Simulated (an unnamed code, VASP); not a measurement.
# PbO in two plane-wave programs, part 2 of 2

One calculation is typed for both programs; each brings its own data sets. How far apart do they land? The cell is generated by rule, not measured, and may not be a known phase. Of the first pair: The two relaxations start from unlike cells of this crystal (the structure described is the unnamed code's start), so only their ends are compared.

VASP 6.6.1 and the unnamed code.

So far: The structure; the unnamed code: relaxation of cell and atoms, PBEsol, pair 1; VASP: relaxation of cell and atoms, PBEsol, pair 1; Differences.

## (5) VASP: relaxation of cell and atoms, PBEsol, pair 2

Level of this step: PBEsol; plane waves and PAW (Pb_d, O); invented cell (VASP).

The relaxed volume is the usual yardstick between codes: in a stiff, nearly cubic crystal its relative difference is about their pressure difference at one cell divided by the bulk modulus. Its start cell is another than that of the pair before, and may be another structure of the material.

INCAR

```
SYSTEM = PbO
PREC = Accurate
ENCUT = 600
EDIFF = 1E-07
NELM = 120
ISMEAR = 0
SIGMA = 0.1
LREAL = .FALSE.
ALGO = Normal
GGA = PS
NBANDS = 26
LORBIT = 11
LWAVE = .FALSE.
LCHARG = .FALSE.
ISIF = 3
IBRION = 2
NSW = 80
EDIFFG = -0.005
LASPH = .TRUE.
GGA_COMPAT = .FALSE.
NELMIN = 4
KPAR = 2
```

POSCAR

```
PbO
1.0
    3.5399390000     -0.0000030000      0.0000000000
   -1.7699670000      3.0656790000      0.0000000000
    0.0000000000      0.0000000000      6.4252270000
Pb O
2 2
Direct
    0.0000000000      0.0000000000      0.0000000000
    0.0000000000      0.0000000000      0.4999999222
    0.3333334275      0.6666666667      0.2500000389
    0.6666668550      0.3333333333      0.7499999611
```

KPOINTS

```
Automatic mesh
0
Gamma
12 12 6
0 0 0
```

Potentials, in the order of the species: Pb_d and O (PBE family, release 64).

Launch:

```
> mpirun -np 2 vasp_std
```

Numbers of over 12 decimals in the logs are rounded to 6 here.

Log:

```text
[banner, memory and clock lines left out]
running    2 mpi-ranks, on    1 nodes
[...]
[... a notice as in an earlier step ...]

 LDA part: xc-table for (Slater+PW92), standard interpolation
 POSCAR, INCAR and KPOINTS ok, starting setup
[...]
entering main loop
       N       E                     dE             d eps       ncg     rms          rms(c)
DAV:   1     0.495408617776E+03    0.49541E+03   -0.21918E+04  3960   0.209E+03
DAV:   2     0.406511053873E+02   -0.45476E+03   -0.44202E+03  4074   0.513E+02
DAV:   3    -0.226045005354E+02   -0.63256E+02   -0.61071E+02  5138   0.201E+02
DAV:   4    -0.255496174094E+02   -0.29451E+01   -0.29313E+01  4722   0.444E+01
[...]
DAV:  12    -0.218416747904E+02   -0.44066E-05   -0.13819E-04  4510   0.789E-02    0.423E-03
DAV:  13    -0.218416751033E+02   -0.31291E-06   -0.31777E-06  5164   0.130E-02    0.236E-03
DAV:  14    -0.218416750213E+02    0.81965E-07   -0.67742E-07  5138   0.716E-03
   1 F= -.21841675E+02 E0= -.21841288E+02  d E =-.218417E+02
[...]
DAV:   8    -0.218417152418E+02   -0.12229E-07   -0.20909E-08  2058   0.138E-03
   2 F= -.21841715E+02 E0= -.21841333E+02  d E =-.402204E-04
 trial-energy change:   -0.000040  1 .order   -0.000041   -0.000192    0.000111
 step:   0.6325(harm=  0.6344)  dis= 0.00000  next Energy=   -21.841736 (dE=-0.606E-04)
[...]
N       E                     dE             d eps       ncg     rms          rms(c)
DAV:   1    -0.218421289248E+02   -0.41370E-03   -0.11900E-02  4790   0.168E+00    0.124E-01
DAV:   2    -0.218417955394E+02    0.33339E-03   -0.13408E-03  4516   0.392E-01    0.405E-02
DAV:   3    -0.218417401719E+02    0.55367E-04   -0.20777E-04  5168   0.245E-01    0.191E-02
DAV:   4    -0.218417331001E+02    0.70718E-05   -0.58716E-05  5330   0.977E-02    0.392E-03
DAV:   5    -0.218417338552E+02   -0.75511E-06   -0.29594E-06  5562   0.181E-02    0.167E-03
DAV:   6    -0.218417345999E+02   -0.74468E-06   -0.37897E-07  3694   0.757E-03    0.714E-04
DAV:   7    -0.218417347509E+02   -0.15100E-06   -0.84776E-08  2100   0.261E-03    0.154E-04
DAV:   8    -0.218417346940E+02    0.56874E-07   -0.20764E-08  2016   0.189E-03
   3 F= -.21841735E+02 E0= -.21841351E+02  d E =-.596727E-04
[...]
reached required accuracy - stopping structural energy minimisation
```

From OUTCAR (step 5):

```text
  Total        0.0078994      0.0078994     -0.0167527     -0.0000000      0.0000000      0.0000000
  in kB        0.1812049      0.1812049     -0.3842924     -0.0000000      0.0000000      0.0000000
  external PRESSURE =      -0.0072942 kB  Pullay stress =       0.0000000 kB

 POSITION                                       TOTAL-FORCE (eV/Angst)
 -----------------------------------------------------------------------------------
     -0.00000      0.00000      6.42862         0.000000      0.000000     -0.000000
     -0.00000      0.00000      3.21431         0.000000      0.000000     -0.000000
      0.00000      2.04495      1.60716         0.000000     -0.000000      0.000000
      1.77098      1.02247      4.82146        -0.000000      0.000000     -0.000000
 -----------------------------------------------------------------------------------
    total drift:                               -0.001188      0.000000      0.000332

  FREE ENERGIE OF THE ION-ELECTRON SYSTEM (eV)
  ---------------------------------------------------
  free  energy   TOTEN  =       -21.8417346940 eV

  energy  without entropy=      -21.8409671952  energy(sigma->0) =      -21.84135094

[... 1 part as in an earlier step ...]

[... 3 further parts left out ...]
[key lines of the parts left out:]
E-fermi :   6.8932
```

## (6) the unnamed code: relaxation of cell and atoms, PBEsol, pair 2

The same cell, functional, mesh and smearing now go to the unnamed code, which takes its cutoff from its data sets.

The cell is taken from a series of runs on this material, whose earlier steps may have relaxed, scaled, displaced or heated it; both programs get it as it stands.

input.yaml

```yaml
crystal:
  lattice:
    - [3.5399394856, -2.8762e-06, 0.0]
    - [-1.7699672519, 3.0656789605, 0.0]
    - [0.0, 0.0, 6.4252265532]
  atoms:
    - { symbol: Pb, position: [0.0, 0.0, 0.0] }
    - { symbol: Pb, position: [0.0, 0.0, 0.5] }
    - { symbol: O, position: [0.3333333333, 0.6666666667, 0.25] }
    - { symbol: O, position: [0.6666666667, 0.3333333333, 0.75] }
kpoints:
  mp_grid: { grid: [12, 12, 6] }
hamiltonian:
  xc: pbesol
scf:
  occupations: { method: gaussian, width: 0.1 }
output:
  forces: true
  stress: true
  eigenvalues: true
relax:
  adjacent_minimum: "off"
  f_tol: 0.005
  max_steps: 80
  cell: { stress_tol: 0.05 }
```

Launch:

```
> dft run input.yaml --threads 4 --pin off --max-ram 7168MiB --backend cpu --events-out ev --progress --plain --runs-dir out
```

Log:

```text
[...]
Crystal: 4 atoms, lattice volume = 69.729 Å³
Basis set: ecut = 420 eV, 1335 PW (Γ), exchange–correlation on 48×48×90 points (8 copies of the dense FFT grid, shifted against one another)
Bands: 24, of which v1, the nominal top of the filled ones, is band 20 counted from 1 (19 counted from 0)
Symmetry: 24 space group operations
[...]
k-points: 76 of 864
[...]
--- Relaxed structure (3 steps of the walk, 2 accepted, 1 SCFs on fresh bases) ---
[...]
cell:  # Å, volume = 69.8723 Å³
    - [3.543388, -2.8790238838892425e-6, 0.0]
    - [-1.771692, 3.068666, 0.0]
    - [0.0, 0.0, 6.425941]
  atoms:
    - { symbol: Pb, position: [0, 0, 0.0] }
    - { symbol: Pb, position: [0, 0, 0.5] }
    - { symbol: O, position: [0.333333, 0.666667, 0.25] }
    - { symbol: O, position: [0.666667, 0.333333, 0.75] }
[key lines of the parts left out:]
SCF converged after 9 iterations
Free energy (F): -24629.855256 eV
Fermi energy:    10.773246 eV
P = ⅓ Tr σ = 0.0115 GPa (0.115 kbar)
```

Wall time 9.1 s (4 threads of Arm Neoverse V1, shared host).

## (7) Side by side

Compared:

```
                                         quantity  unnamed  VASP  difference
                                      volume (Å³)   69.87  69.84     +0.04 %
edge a after relaxation, in the typed setting (Å)   3.543  3.542     +0.04 %
edge c after relaxation, in the typed setting (Å)   6.426  6.429     -0.04 %
```

## (8) Results

```yaml
difference_in_edge_c_after_relaxation_in_the_typed_setting_relaxation_of_cell_and_atoms_pbesol_pair_1: -0.16 %
difference_in_edge_c_after_relaxation_in_the_typed_setting_relaxation_of_cell_and_atoms_pbesol_pair_2: -0.042 %
```

**Reading.** The difference in edge c after relaxation, in the typed setting is -0.16 % (relaxation of cell and atoms, PBEsol, pair 1), within the 1.2 % picked in this series as the mark of a large difference, as far as the stopping tolerances let one tell. 2 further pairs of this series are not shown here. How closely two codes agree says nothing of how well the functional describes the real material.

[Lines on the potential files, build, host, timing and source positions are cut from VASP's logs without a mark.]

[Logs are printed without paths, hosts, clocks, repeated set-up lines and the standing remarks that a program may print on its own settings, such as how far it seeks lower states.]

[Hosts, paths, dates, database ids (printed as entryN), source tags and the programs' standing remarks are cut or masked in the printed files.]

[VASP runs that did not converge can be left out without a line of their own.]
